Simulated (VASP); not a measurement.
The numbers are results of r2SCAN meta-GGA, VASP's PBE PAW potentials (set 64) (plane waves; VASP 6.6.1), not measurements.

VASP input:

### POSCAR
```
SbAs
1
    2.0440293392     1.1801211462     3.3821966264
   -2.0440293392     1.1801211462     3.3821966264
    0.0000000000    -2.3602422925     3.3821966264
As Sb
1 1
Direct
  1.0000000000   1.0000000000   0.0000000000
  0.5000000000   0.5000000000   0.5000000000
```

### KPOINTS_OPT
```
k-points along high-symmetry lines
8
Line-mode
Reciprocal
  0.000000   0.000000   0.000000 ! GAMMA
  0.500000   0.500000   0.500000 ! T

  0.500000   0.500000   0.500000 ! T
  0.764342   0.235658   0.500000 ! H_2

  0.500000  -0.235658   0.235658 ! H_0
  0.500000   0.000000   0.000000 ! L

  0.500000   0.000000   0.000000 ! L
  0.000000   0.000000   0.000000 ! GAMMA

  0.000000   0.000000   0.000000 ! GAMMA
  0.367829  -0.367829   0.000000 ! S_0

  0.632171   0.000000   0.367829 ! S_2
  0.500000   0.000000   0.500000 ! F

  0.500000   0.000000   0.500000 ! F
  0.000000   0.000000   0.000000 ! GAMMA
```

KPOINTS:
```
Automatic
0
Gamma
 12 12 12
```

INCAR:
```
EDIFF = 1E-7   ! SCF stop (eV)
LCHARG = .FALSE.
NELM = 100
LREAL = .FALSE.
SYSTEM = SbAs
METAGGA = R2SCAN
LASPH = .TRUE.   ! aspherical one-centre terms
LMAXMIX = 4   ! l cut-off of mixed one-centre charges
ALGO = Normal   ! blocked Davidson
NEDOS = 601
PREC = Accurate
ISMEAR = -5   ! tetrahedra, Bloechl
ISIF = 2   ! forces and stress, cell fixed
LMIXTAU = .TRUE.
LORBIT = 11
LWAVE = .FALSE.
ENCUT = 400
```

POTCAR, in this order: As Sb (PBE.64 set). Program: vasp_std.

Output

OUTCAR:
```
 ion  position               nearest neighbor table
   1  0.000  0.000  0.000-   2 2.90   2 2.90   2 2.90   2 2.90   2 2.90   2 2.90
   2  0.500  0.500  0.500-   1 2.90   1 2.90   1 2.90   1 2.90   1 2.90   1 2.90
  LATTYP: Found a trigonal (rhomboedric) cell.
 ALAT       =     4.1243176258
 COS(alpha) =     0.5087527227
 Subroutine PRICEL returns:
 Original cell was already a primitive cell.
 Subroutine GETGRP returns: Found 12 space group operations
The static configuration has the point symmetry D_3d.
The dynamic configuration has the point symmetry D_3d.
 Subroutine INISYM returns: Found 12 space group operations
 Subroutine IBZKPT returns following result:
 Found    189 irreducible k-points:

 Following reciprocal coordinates:
            Coordinates               Weight
  0.000000  0.000000  0.000000      1.000000
  0.083333  0.000000  0.000000      6.000000
  0.166667 -0.000000  0.000000      6.000000
  0.250000 -0.000000  0.000000      6.000000
  0.333333  0.000000  0.000000      6.000000
  0.416667 -0.000000  0.000000      6.000000
  0.500000 -0.000000  0.000000      3.000000
  0.083333  0.083333  0.000000      6.000000
  0.166667  0.083333  0.000000     12.000000
  0.250000  0.083333  0.000000     12.000000
  0.333333  0.083333  0.000000     12.000000
  0.416667  0.083333  0.000000     12.000000
  0.500000  0.083333  0.000000     12.000000
 -0.416667  0.083333 -0.000000     12.000000
 -0.333333  0.083333 -0.000000     12.000000
 -0.250000  0.083333 -0.000000     12.000000
 -0.166667  0.083333 -0.000000     12.000000
 -0.083333  0.083333  0.000000      6.000000
  0.166667  0.166667  0.000000      6.000000
  0.250000  0.166667  0.000000     12.000000
  0.333333  0.166667  0.000000     12.000000
  0.416667  0.166667  0.000000     12.000000
  0.500000  0.166667  0.000000     12.000000
...
```

**OSZICAR**
```
       N       E                     dE             d eps       ncg     rms          rms(c)
DAV:   1    -0.855310814706E+01   -0.85531E+01   -0.35976E+03  3402   0.764E+02
DAV:   2    -0.406411609042E+02   -0.32088E+02   -0.31673E+02  5055   0.115E+02
DAV:   3    -0.417346286802E+02   -0.10935E+01   -0.10946E+01  4032   0.228E+01
DAV:   4    -0.417435650819E+02   -0.89364E-02   -0.89840E-02  4201   0.221E+00
DAV:   5    -0.417436094713E+02   -0.44389E-04   -0.44570E-04  3927   0.163E-01    0.306E+00
DAV:   6    -0.401682208839E+02    0.15754E+01   -0.75864E-01  3503   0.518E+00    0.195E+00
DAV:   7    -0.402151319426E+02   -0.46911E-01   -0.72192E-02  3656   0.217E+00    0.912E-01
DAV:   8    -0.402150730556E+02    0.58887E-04   -0.90549E-02  3486   0.221E+00    0.301E-01
DAV:   9    -0.402402247955E+02   -0.25152E-01   -0.54127E-02  3414   0.162E+00    0.110E-01
DAV:  10    -0.402438875007E+02   -0.36627E-02   -0.19569E-02  3419   0.964E-01    0.781E-02
DAV:  11    -0.402477417574E+02   -0.38543E-02   -0.14203E-03  3502   0.233E-01    0.287E-02
DAV:  12    -0.402484240424E+02   -0.68229E-03   -0.41320E-04  3654   0.170E-01    0.674E-03
DAV:  13    -0.402484582678E+02   -0.34225E-04   -0.15213E-05  4368   0.335E-02    0.888E-03
DAV:  14    -0.402484622915E+02   -0.40237E-05   -0.10403E-06  3797   0.103E-02    0.136E-02
DAV:  15    -0.402484683515E+02   -0.60600E-05   -0.54959E-06  3643   0.193E-02    0.983E-04
DAV:  16    -0.402484624943E+02    0.58572E-05   -0.20773E-07  3076   0.387E-03    0.803E-04
DAV:  17    -0.402484649663E+02   -0.24720E-05   -0.92595E-08  1731   0.269E-03    0.404E-04
DAV:  18    -0.402484630667E+02    0.18997E-05   -0.45182E-08  1710   0.253E-03    0.215E-04
DAV:  19    -0.402484628113E+02    0.25535E-06   -0.48441E-09  1704   0.691E-04    0.108E-04
DAV:  20    -0.402484629583E+02   -0.14695E-06   -0.54324E-10  1704   0.224E-04    0.475E-05
DAV:  21    -0.402484631358E+02   -0.17758E-06   -0.69482E-10  1703   0.279E-04    0.348E-05
DAV:  22    -0.402484632866E+02   -0.15078E-06   -0.39831E-10  1704   0.198E-04    0.484E-06
DAV:  23    -0.402484632672E+02    0.19412E-07   -0.20807E-11  1703   0.480E-05
   1 F= -.40248463E+02 E0= -.40248463E+02  d E =0.000000E+00
       N       E                     dE             ncg
```

**OUTCAR**
```
------------------------ aborting loop because EDIFF is reached ----------------------------------------
  FORCE on cell =-STRESS in cart. coord.  units (eV):
  Direction    XX          YY          ZZ          XY          YZ          ZX
  --------------------------------------------------------------------------------------
  Total        0.1109399      0.1109399     -0.1394947      0.0000000      0.0000000      0.0000000
  in kB        3.6310692      3.6310708     -4.5656707      0.0000000      0.0000000      0.0000000
  external PRESSURE =       0.8988231 kB  Pullay stress =       0.0000000 kB
  volume of cell :       48.95
      direct lattice vectors                 reciprocal lattice vectors
     2.044029339  1.180121146  3.382196626     0.244614884  0.141228438  0.098555279
    -2.044029339  1.180121146  3.382196626    -0.244614884  0.141228438  0.098555279
     0.000000000 -2.360242293  3.382196626     0.000000000 -0.282456877  0.098555279
 POSITION                                       TOTAL-FORCE (eV/Angst)
 -----------------------------------------------------------------------------------
      0.00000      0.00000      0.00000        -0.000000      0.000000      0.000000
      0.00000     -0.00000      5.07329         0.000000     -0.000000     -0.000000
 -----------------------------------------------------------------------------------
    total drift:                                0.000000      0.000000      0.000000
  FREE ENERGIE OF THE ION-ELECTRON SYSTEM (eV)
  ---------------------------------------------------
  free  energy   TOTEN  =       -40.2484632672 eV

  energy  without entropy=      -40.2484632672  energy(sigma->0) =      -40.24846327

 total charge

# of ion       s       p       d       tot
------------------------------------------
    1        1.281   1.421   0.039   2.740
    2        1.222   1.046   0.052   2.320
--------------------------------------------------
tot          2.502   2.466   0.091   5.060
```
(Selected blocks of OUTCAR.)

For a metal the tetrahedron method with Blöchl corrections gives inexact stress and forces.

The structure comes from a measured SbAs entry (R-3m) of the Crystallography Open Database, whose conditions weren't checked. It was relaxed first, but with As and Sb held by symmetry at 0 and 1/2, so each atom has six equal bonds and the forces vanish by symmetry. Arsenic, antimony and their alloys really form puckered layers with three short and three long bonds. The energy and metallic state here belong to the undistorted, ordered model cell, not to the real material.
